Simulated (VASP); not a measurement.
A cell of NbN (rock salt) near equilibrium:

```
CELL_PARAMETERS angstrom
      0.00000     2.18867     2.18867
      2.18867     0.00000     2.18867
      2.18867     2.18867     0.00000
ATOMIC_POSITIONS crystal
  Nb 0.00000 0.00000 0.00000
  N  0.50000 0.50000 0.50000
```

Computed with PBEsol GGA, VASP's PBE PAW potentials (set 64) (plane waves; VASP).

```json
[
 {"run": "as it is", "ΔE (meV/atom)": "0.0", "σxx": "0.02", "σyy": "0.02", "σzz": "0.02", "largest shear component, with its sign (GPa)": "0.00"},
 {"run": "after one change", "ΔE (meV/atom)": "23.6", "σxx": "4.58", "σyy": "4.58", "σzz": "25.90", "largest shear component, with its sign (GPa)": "0.00"}
]
```
Stress is in GPa, positive when the cell is compressed.

Task: Name the change that produced these shifts.
(A) uniaxial strain of +0.5 % along y
(B) uniaxial strain of -3.0 % along z
(C) isotropic strain of -2.0 %
(D) biaxial strain of -3.0 % in the xz plane

Result: B, uniaxial strain of -3.0 % along z

The compound is NbN in the rock salt structure, the cubic δ form, which competes with hexagonal ones. VASP warned that the highest band is occupied, so more bands are needed.
